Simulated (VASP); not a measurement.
Consider the following.

```xyz
2
Lattice="0.0000 2.2731 2.2731 2.2731 0.0000 2.2731 2.2731 2.2731 0.0000" Properties=species:S:1:pos:R:3 pbc="T T T"
B      0.0000     0.1000     0.0000
P      1.1366     1.1366     1.1366
```

Method: PBE GGA, VASP's PBE PAW potentials (set 64) (plane waves; VASP). Run with 600 eV cut-off, 10×10×10 Γ-centred mesh, Gaussian smearing of 0.050 eV, potentials B P.

Question: Which forces act on the atoms, in eV/Å?

Answer: 
```json
[
 {"atom": "B1", "Fx": "0.000", "Fy": "-1.862", "Fz": "0.000"},
 {"atom": "P2", "Fx": "0.000", "Fy": "1.862", "Fz": "0.000"}
]
```

Question: Give the stress tensor in GPa (positive for a compressed cell).

Answer: 
```
1.23  0.00  4.85
0.00  0.12  0.00
4.85  0.00  1.23
```
The pressure is its mean diagonal, 0.86 GPa.

The compound is BP in the zinc blende structure. This cell was strained or had an atom moved on purpose.
